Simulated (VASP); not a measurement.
**VASP 6.6.1, r²SCAN single-point calculation, LaP (strained zincblende)**

INCAR

```
LREAL = .FALSE.
ENCUT = 520
METAGGA = R2SCAN
ISMEAR = 0
PREC = Accurate
LWAVE = .FALSE.
NELM = 120
IBRION = -1
SIGMA = 0.01
NBANDS = 15
ALGO = Normal
LASPH = .TRUE.
NSW = 0
ISIF = 2
LELF = .TRUE.
EDIFF = 1E-7
LCHARG = .TRUE.
```

KPOINTS

```
KPOINTS created by Atomic Simulation Environment
0
Gamma
6 6 6
0 0 0
```

KPOINTS_OPT

```
special points
6
Reciprocal
0.0000000000 0.0000000000 0.0000000000 1
-0.5000000000 -0.5000000000 0.0000000000 1
-0.3750000000 -0.3750000000 0.2500000000 1
-0.3750000000 0.0000000000 0.3750000000 1
0.0000000000 0.0000000000 0.5000000000 1
-0.5000000000 -0.2500000000 0.2500000000 1
```

POSCAR

```
La P
 1.0000000000000000
     0.0000000000000000    3.2630147997000001    3.2630147997000001
     3.2630147997000001    0.0000000000000000    3.2630147997000001
     3.2630147997000001    3.2630147997000001    0.0000000000000000
 La  P
   1   1
Cartesian
  0.0000000000000000  0.0000000000000000  0.0000000000000000
  1.6315073998499998  1.6315073998499998  1.6315073998499998
```

VASP ran with the recommended PBE PAW datasets (16 valence electrons in the cell).

Command

```
mpirun -np 1 vasp_std
```

OSZICAR

```
N       E                     dE             d eps       ncg     rms          rms(c)
DAV:   1     0.112400668964E+03    0.11240E+03   -0.57324E+03   480   0.127E+03
DAV:   2    -0.265620735294E+02   -0.13896E+03   -0.12740E+03   584   0.207E+02
DAV:   3    -0.455118884267E+02   -0.18950E+02   -0.17929E+02   666   0.114E+02
DAV:   4    -0.462781872093E+02   -0.76630E+00   -0.76071E+00   868   0.183E+01
DAV:   5    -0.463182137161E+02   -0.40027E-01   -0.39998E-01   728   0.392E+00    0.533E+00
DAV:   6    -0.413216300025E+02    0.49966E+01   -0.24355E+00   766   0.907E+00    0.383E+00
DAV:   7    -0.413508764712E+02   -0.29246E-01   -0.10606E+00   818   0.521E+00    0.213E+00
DAV:   8    -0.413747929702E+02   -0.23916E-01   -0.26426E-01   880   0.392E+00    0.550E-01
DAV:   9    -0.413665052532E+02    0.82877E-02   -0.50828E-02   797   0.131E+00    0.309E-01
DAV:  10    -0.413662923670E+02    0.21289E-03   -0.13337E-02   936   0.946E-01    0.106E-01
DAV:  11    -0.413665091961E+02   -0.21683E-03   -0.34867E-04   655   0.153E-01    0.616E-02
DAV:  12    -0.413664548009E+02    0.54395E-04   -0.41785E-04   936   0.207E-01    0.245E-02
DAV:  13    -0.413664646501E+02   -0.98492E-05   -0.67776E-05   817   0.521E-02    0.110E-02
DAV:  14    -0.413664677681E+02   -0.31181E-05   -0.17879E-05   699   0.294E-02    0.394E-03
DAV:  15    -0.413664679616E+02   -0.19350E-06   -0.47158E-06   866   0.153E-02    0.233E-03
DAV:  16    -0.413664676399E+02    0.32173E-06   -0.37705E-07   818   0.426E-03    0.136E-03
DAV:  17    -0.413664675096E+02    0.13026E-06   -0.43098E-07   704   0.497E-03    0.779E-04
DAV:  18    -0.413664677892E+02   -0.27961E-06   -0.16062E-07   653   0.340E-03    0.387E-04
DAV:  19    -0.413664677451E+02    0.44174E-07   -0.82184E-09   450   0.933E-04
   1 F= -.41366468E+02 E0= -.41366468E+02  d E =-.374069E-16
       N       E                     dE             ncg
DAV:   1     0.573217560448E+03   -0.23955E+04      180
DAV:   2    -0.273618942403E+03   -0.84684E+03      235
DAV:   3    -0.360138305284E+03   -0.86519E+02      254
DAV:   4    -0.365176314193E+03   -0.50380E+01      330
DAV:   5    -0.365349136068E+03   -0.17282E+00      245
DAV:   6    -0.365369225187E+03   -0.20089E-01      346
DAV:   7    -0.365369616775E+03   -0.39159E-03      236
DAV:   8    -0.365369674405E+03   -0.57630E-04      346
DAV:   9    -0.365369676155E+03   -0.17496E-05      250
DAV:  10    -0.365369676405E+03   -0.24982E-06      283
DAV:  11    -0.365369676412E+03   -0.72798E-08      202
```

From OUTCAR

```
k-points           NKPTS =     16   k-points in BZ     NKDIM =     16   number of bands    NBANDS=     15

   NELECT =      16.0000    total number of electrons

   dimension x,y,z NGX =    36 NGY =   36 NGZ =   36
   dimension x,y,z NGXF=    72 NGYF=   72 NGZF=   72

  energy-cutoff  :      520.00
  volume of cell :       69.48
      direct lattice vectors                 reciprocal lattice vectors
     0.000000000  3.263014800  3.263014800    -0.153232526  0.153232526  0.153232526
     3.263014800  0.000000000  3.263014800     0.153232526 -0.153232526  0.153232526
     3.263014800  3.263014800  0.000000000     0.153232526  0.153232526 -0.153232526

 k-points in reciprocal lattice and weights: KPOINTS created by Atomic Simulation Env
   0.00000000  0.00000000  0.00000000       0.005
   0.16666667  0.00000000  0.00000000       0.037
   0.33333333  0.00000000  0.00000000       0.037
   0.50000000  0.00000000  0.00000000       0.019
   0.16666667  0.16666667  0.00000000       0.028
   0.33333333  0.16666667  0.00000000       0.111
   0.50000000  0.16666667  0.00000000       0.111
  -0.33333333  0.16666667  0.00000000       0.111
   ...

 E-fermi :   4.0372

 k-point     1 :       0.0000    0.0000    0.0000
  band No.  band energies     occupation
      1     -28.7556      2.00000
      2     -11.9953      2.00000
      3     -11.9953      2.00000
      4     -11.9953      2.00000
      5      -4.8660      2.00000
      6       2.5989      2.00000
      7       2.5989      2.00000
      8       2.5989      2.00000
      9       6.1890      0.00000
     10       7.4383      0.00000
     11       7.4383      0.00000
     12       7.4882      0.00000
     13       7.4882      0.00000
     14       7.4882      0.00000
     15       7.7429      0.00000

 k-point     2 :       0.1667    0.0000    0.0000
  band No.  band energies     occupation
      1     -28.7503      2.00000
      2     -12.1011      2.00000
      3     -12.0072      2.00000
      4     -12.0072      2.00000
      5      -4.6849      2.00000
      6       2.4826      2.00000
      7       2.7253      2.00000
      8       2.7253      2.00000
      9       6.6302      0.00000
     10       7.1142      0.00000
     11       7.1142      0.00000
     12       7.4583      0.00000
     13       7.6301      0.00000
     14       7.6301      0.00000
     15       7.7449      0.00000

 k-point     3 :       0.3333    0.0000    0.0000
  band No.  band energies     occupation
      1     -28.7397      2.00000
      2     -12.2996      2.00000
      3     -12.0309      2.00000
      4     -12.0309      2.00000
      5      -4.3610      2.00000
      6       2.6014      2.00000
      7       2.9512      2.00000
      8       2.9512      2.00000
      9       6.9571      0.00000
     10       7.0847      0.00000
     11       7.0847      0.00000
     12       7.4045      0.00000
     13       7.6519      0.00000
     14       7.6519      0.00000
     15       7.7490      0.00000

 k-point     4 :       0.5000    0.0000    0.0000
  band No.  band energies     occupation
      1     -28.7344      2.00000
      2     -12.3931      2.00000
      3     -12.0426      2.00000
      4     -12.0426      2.00000
      5      -4.2202      2.00000
      6       2.8651      2.00000
      7       3.0440      2.00000
      8       3.0440      2.00000
      9       6.9272      0.00000
     10       7.2548      0.00000
     11       7.2554      0.00000
     12       7.2554      0.00000
     13       7.6557      0.00000
     14       7.6557      0.00000
     15       7.7510      0.00000

 k-point     5 :       0.1667    0.1667    0.0000
  band No.  band energies     occupation
      1     -28.7486      2.00000
      2     -12.1084      2.00000
      3     -12.0249      2.00000
      4     -12.0249      2.00000
      5      -4.6236      2.00000
      6       2.2885      2.00000
      7       2.8646      2.00000
      8       2.8646      2.00000
      9       6.5298      0.00000
     10       6.8213      0.00000
     11       7.4171      0.00000
     12       7.5421      0.00000
     13       7.5421      0.00000
     14       7.6971      0.00000
     15       7.7490      0.00000

 k-point     6 :       0.3333    0.1667    0.0000
  band No.  band energies     occupation
      1     -28.7398      2.00000
      2     -12.2568      2.00000
      3     -12.0556      2.00000
      4     -12.0514      2.00000
      5      -4.3462      2.00000
      6       2.2776      2.00000
      7       3.0985      2.00000
      8       3.1388      2.00000
      9       6.3229      0.00000
     10       7.1045      0.00000
     11       7.3392      0.00000
     12       7.5207      0.00000
     13       7.6041      0.00000
     14       7.6898      0.00000
     15       7.7574      0.00000

 k-point     7 :       0.5000    0.1667    0.0000
  band No.  band energies     occupation
      1     -28.7327      2.00000
      2     -12.3677      2.00000
      3     -12.0941      2.00000
      4     -12.0603      2.00000
      5      -4.1484      2.00000
      6       2.6660      2.00000
      7       3.1555      2.00000
      8       3.2541      2.00000
      9       6.4615      0.00000
     10       7.1313      0.00000
     11       7.2867      0.00000
     12       7.4266      0.00000
     13       7.6248      0.00000
     14       7.6756      0.00000
     15       7.7682      0.00000

 k-point     8 :      -0.3333    0.1667    0.0000
  band No.  band energies     occupation
      1     -28.7344      2.00000
      2     -12.3381      2.00000
      3     -12.1026      2.00000
      4     -12.0428      2.00000
      5      -4.1960      2.00000
      6       2.7814      2.00000
      7       2.9770      2.00000
      8       3.1284      2.00000
      9       6.7116      0.00000
     10       6.9014      0.00000
     11       7.2755      0.00000
     12       7.4351      0.00000
     13       7.6446      0.00000
     14       7.6602      0.00000
     15       7.7732      0.00000

 k-point     9 :      -0.1667    0.1667    0.0000
  band No.  band energies     occupation
      1     -28.7433      2.00000
      2     -12.2064      2.00000
      3     -12.0602      2.00000
      4     -12.0162      2.00000
      5      -4.4559      2.00000
      6       2.4425      2.00000
      7       2.8682      2.00000
      8       2.9475      2.00000
      9       6.7510      0.00000
     10       6.9065      0.00000
     11       7.1701      0.00000
     12       7.5366      0.00000
     13       7.5899      0.00000
     14       7.6762      0.00000
     15       7.7600      0.00000

 k-point    10 :       0.3333    0.3333    0.0000
  band No.  band energies     occupation
      1     -28.7345      2.00000
      2     -12.3158      2.00000
      3     -12.0835      2.00000
      4     -12.0835      2.00000
      5      -4.1847      2.00000
      6       1.9959      2.00000
      7       3.5279      2.00000
      8       3.5279      2.00000
      9       5.7966      0.00000
     10       7.2352      0.00000
     11       7.4068      0.00000
     12       7.5773      0.00000
     13       7.5773      0.00000
     14       7.7376      0.00000
     15       7.7703      0.00000

 k-point    11 :       0.5000    0.3333    0.0000
  band No.  band energies     occupation
      1     -28.7292      2.00000
      2     -12.3743      2.00000
      3     -12.1315      2.00000
      4     -12.0952      2.00000
      5      -4.0343      2.00000
      6       2.1674      2.00000
      7       3.6793      2.00000
      8       3.7188      2.00000
      9       5.8457      0.00000
     10       7.1142      0.00000
     11       7.3552      0.00000
     12       7.5246      0.00000
     13       7.5615      0.00000
     14       7.7210      0.00000
     15       7.7877      0.00000

 k-point    12 :      -0.3333    0.3333    0.0000
  band No.  band energies     occupation
      1     -28.7291      2.00000
      2     -12.3526      2.00000
      3     -12.1763      2.00000
      4     -12.0750      2.00000
      5      -4.0312      2.00000
      6       2.6188      2.00000
      7       3.3455      2.00000
      8       3.5072      2.00000
      9       5.8525      0.00000
     10       7.0761      0.00000
     11       7.2889      0.00000
     12       7.4992      0.00000
     13       7.6120      0.00000
     14       7.6878      0.00000
     15       7.7989      0.00000

 k-point    13 :       0.5000    0.5000    0.0000
  band No.  band energies     occupation
      1     -28.7274      2.00000
      2     -12.4115      2.00000
      3     -12.1124      2.00000
      4     -12.1124      2.00000
      5      -3.9920      2.00000
      6       1.9439      2.00000
      7       3.9804      2.00000
      8       3.9804      2.00000
      9       5.8149      0.00000
     10       7.1043      0.00000
     11       7.4059      0.00000
     12       7.5046      0.00000
     13       7.5046      0.00000
     14       7.7526      0.00000
     15       7.7844      0.00000

 ...

  Total        1.0589921      1.0589921      1.0589921      0.0000000     -0.0000000      0.0000000
  in kB       24.4183428     24.4183428     24.4183428      0.0000000     -0.0000000      0.0000000
  external PRESSURE =      24.4183428 kB  Pullay stress =       0.0000000 kB

 POSITION                                       TOTAL-FORCE (eV/Angst)
 -----------------------------------------------------------------------------------
      0.00000      0.00000      0.00000         0.000000      0.000000      0.000000
      1.63151      1.63151      1.63151        -0.000000     -0.000000      0.000000
 -----------------------------------------------------------------------------------
    total drift:                                0.000000      0.000000      0.000000

  FREE ENERGIE OF THE ION-ELECTRON SYSTEM (eV)
  ---------------------------------------------------
  free  energy   TOTEN  =       -41.3664677451 eV

  energy  without entropy=      -41.3664677451  energy(sigma->0) =      -41.36646775
```

- gap between bands v and c: 1.71 eV
- least direct gap: 1.71 eV
- pressure: 2.4 GPa

Band v is the last that the valence electrons fill when counted band by band, and c is the next.

The run took about 52 s on one core of a shared host (Intel Xeon 6975P-C) and held 0.22 GiB at most.
